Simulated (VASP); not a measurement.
Calculation: PBEsol GGA, VASP's PBE PAW potentials (set 64) (plane waves; VASP).

Input for VASP

**KPOINTS**
```
Regular mesh
0
Gamma
8 8 8
```

**INCAR**
```
! general
SYSTEM   =  SrTe
PREC     =  Accurate
ENCUT    =  500
LREAL    =  .FALSE.
LASPH    =  .TRUE.

! electronic loop
EDIFF    =  1E-6
NELM     =  100
ALGO     =  Normal
LMAXMIX  =  4

! smearing
ISMEAR   =  0
SIGMA    =  0.05

! functional
GGA      =  PS

! ions
IBRION   =  2
NSW      =  40
ISIF     =  3
EDIFFG   =  -0.02
PSTRESS  =  300

! output
LWAVE    =  .FALSE.
LCHARG   =  .FALSE.
```

**POSCAR**
```
SrTe
1.0
  0.0000000000   2.9942146925   2.9942146925
  2.9942146925   0.0000000000   2.9942146925
  2.9942146925   2.9942146925   0.0000000000
Sr Te
1 1
Cart
  0.0000000000   0.0000000000   0.0000000000
  2.9942146925   2.9942146925   2.9942146925
```

POTCAR, in this order: Sr_sv Te (PBE.64 set). Program: vasp_std.

The resulting files:

**OSZICAR**
```
       N       E                     dE             d eps       ncg     rms          rms(c)
DAV:   1     0.679002492636E+02    0.67900E+02   -0.72554E+03   696   0.117E+03
DAV:   2    -0.431002811990E+01   -0.72210E+02   -0.67642E+02   856   0.209E+02
DAV:   3    -0.788489220846E+01   -0.35749E+01   -0.35486E+01   968   0.420E+01
DAV:   4    -0.803194799974E+01   -0.14706E+00   -0.14691E+00   996   0.766E+00
DAV:   5    -0.803469743455E+01   -0.27494E-02   -0.27493E-02   940   0.961E-01    0.300E+01
DAV:   6    -0.795635555087E+01    0.78342E-01   -0.79340E-02   832   0.208E+00    0.177E+01
DAV:   7    -0.793761661790E+01    0.18739E-01   -0.10058E-01   952   0.261E+00    0.625E-01
DAV:   8    -0.793634805732E+01    0.12686E-02   -0.85952E-03   816   0.566E-01    0.192E-01
DAV:   9    -0.793643078394E+01   -0.82727E-04   -0.47411E-04   932   0.159E-01    0.490E-02
DAV:  10    -0.793643900599E+01   -0.82220E-05   -0.34448E-05   912   0.408E-02    0.255E-02
DAV:  11    -0.793644376808E+01   -0.47621E-05   -0.39312E-06   864   0.183E-02    0.564E-03
DAV:  12    -0.793644381344E+01   -0.45364E-07   -0.36018E-07   516   0.553E-03
   1 F= 0.21164126E+01 E0= 0.21164126E+01  d E =0.211641E+01
       N       E                     dE             d eps       ncg     rms          rms(c)
DAV:   1    -0.102528483389E+02   -0.23164E+01   -0.12357E+02   752   0.936E+01    0.439E+01
DAV:   2    -0.616829950922E+01    0.40845E+01   -0.66557E+00   732   0.268E+01    0.116E+01
DAV:   3    -0.502265916894E+01    0.11456E+01   -0.42489E+00  1168   0.139E+01    0.356E+00
DAV:   4    -0.507000602721E+01   -0.47347E-01   -0.20433E-01  1100   0.293E+00    0.279E+00
DAV:   5    -0.512766458819E+01   -0.57659E-01   -0.91457E-02  1112   0.169E+00    0.734E-01
DAV:   6    -0.513626617115E+01   -0.86016E-02   -0.21006E-02  1132   0.958E-01    0.492E-01
DAV:   7    -0.513601664701E+01    0.24952E-03   -0.64826E-04   840   0.237E-01    0.182E-01
DAV:   8    -0.513600139611E+01    0.15251E-04   -0.17242E-04  1092   0.706E-02    0.407E-02
DAV:   9    -0.513600210103E+01   -0.70492E-06   -0.14503E-05  1076   0.366E-02    0.169E-02
DAV:  10    -0.513600250752E+01   -0.40649E-06   -0.11748E-06   660   0.813E-03
   2 F= 0.26504270E+01 E0= 0.26507576E+01  d E =0.534014E+00
       N       E                     dE             d eps       ncg     rms          rms(c)
DAV:   1    -0.910214652914E+01   -0.39661E+01   -0.48823E+01   728   0.610E+01    0.239E+01
DAV:   2    -0.807694181487E+01    0.10252E+01   -0.59930E+00  1068   0.172E+01    0.131E+01
DAV:   3    -0.749954864030E+01    0.57739E+00   -0.62854E-01  1192   0.550E+00    0.126E+01
DAV:   4    -0.733439032493E+01    0.16516E+00   -0.44150E-01  1108   0.405E+00    0.649E+00
DAV:   5    -0.732516053225E+01    0.92298E-02   -0.27448E-01  1136   0.321E+00    0.526E-01
DAV:   6    -0.732668777591E+01   -0.15272E-02   -0.49797E-03   792   0.596E-01    0.282E-01
DAV:   7    -0.732720934904E+01   -0.52157E-03   -0.14235E-03  1100   0.256E-01    0.470E-02
DAV:   8    -0.732719461858E+01    0.14730E-04   -0.20498E-05   800   0.408E-02    0.619E-02
DAV:   9    -0.732719375667E+01    0.86191E-06   -0.25012E-05  1068   0.206E-02    0.942E-03
DAV:  10    -0.732719434947E+01   -0.59280E-06   -0.99169E-07   576   0.700E-03
   3 F= 0.19758753E+01 E0= 0.19760321E+01  d E =-.140537E+00
       N       E                     dE             d eps       ncg     rms          rms(c)
DAV:   1    -0.728759910457E+01    0.39595E-01   -0.33823E-02   752   0.156E+00    0.420E-01
DAV:   2    -0.728666778017E+01    0.93132E-03   -0.30834E-03   844   0.483E-01    0.239E-01
DAV:   3    -0.728626059081E+01    0.40719E-03   -0.73897E-04  1172   0.198E-01    0.169E-01
DAV:   4    -0.728625102861E+01    0.95622E-05   -0.13505E-04  1148   0.725E-02    0.801E-02
DAV:   5    -0.728626621762E+01   -0.15189E-04   -0.59773E-05  1156   0.441E-02    0.836E-03
DAV:   6    -0.728626765016E+01   -0.14325E-05   -0.16037E-06   720   0.116E-02    0.466E-03
DAV:   7    -0.728626762390E+01    0.26253E-07   -0.10268E-07   380   0.298E-03
   4 F= 0.19753304E+01 E0= 0.19754957E+01  d E =-.141082E+00
```

File OUTCAR:
```
------------------------ aborting loop because EDIFF is reached ----------------------------------------
  FORCE on cell =-STRESS in cart. coord.  units (eV):
  Direction    XX          YY          ZZ          XY          YZ          ZX
  --------------------------------------------------------------------------------------
  Total        9.2325327      9.2325327      9.2325327     -0.0000000     -0.0000000     -0.0000000
  in kB      299.0585216    299.0585216    299.0585216     -0.0000000     -0.0000000     -0.0000000
  external PRESSURE =      -0.9414784 kB  Pullay stress =     300.0000000 kB
  volume of cell :       49.46
      direct lattice vectors                 reciprocal lattice vectors
    -0.000000000  2.913500432  2.913500432    -0.171614871  0.171614871  0.171614871
     2.913500432  0.000000000  2.913500432     0.171614871 -0.171614871  0.171614871
     2.913500432  2.913500432  0.000000000     0.171614871  0.171614871 -0.171614871
 POSITION                                       TOTAL-FORCE (eV/Angst)
 -----------------------------------------------------------------------------------
      5.82700      2.91350      2.91350         0.000000      0.000000     -0.000000
      2.91350      2.91350      2.91350        -0.000000     -0.000000      0.000000
 -----------------------------------------------------------------------------------
    total drift:                                0.000000     -0.000000     -0.000000
  FREE ENERGIE OF THE ION-ELECTRON SYSTEM (eV)
  ---------------------------------------------------
  free  energy   TOTEN  =        -7.2862676239 eV

  energy  without entropy=       -7.2859370543  energy(sigma->0) =       -7.28610234
  enthalpy is  TOTEN    =         1.9753304211 eV   P V=        9.2615980450

 reached required accuracy - stopping structural energy minimisation
```
(Selected blocks of OUTCAR.)

**CONTCAR**
```
SrTe
   1.00000000000000
    -0.0000000000000000    2.9135004323498439    2.9135004323498439
     2.9135004323498439    0.0000000000000000    2.9135004323498439
     2.9135004323498439    2.9135004323498439    0.0000000000000000
  Sr              Te
     1     1
Direct
     0.0000000000000000    1.0000000000000000    1.0000000000000000
     0.5000000000000000    0.5000000000000000    0.5000000000000000
```

Energy and stress use the plane-wave basis of the starting cell.

The structure was generated: SrTe was put into the rock salt type (Fm-3m), which need not be its known phase. This run relaxes it under an external pressure of 30 GPa. Symmetry was kept, so distortions that lower it aren't found.
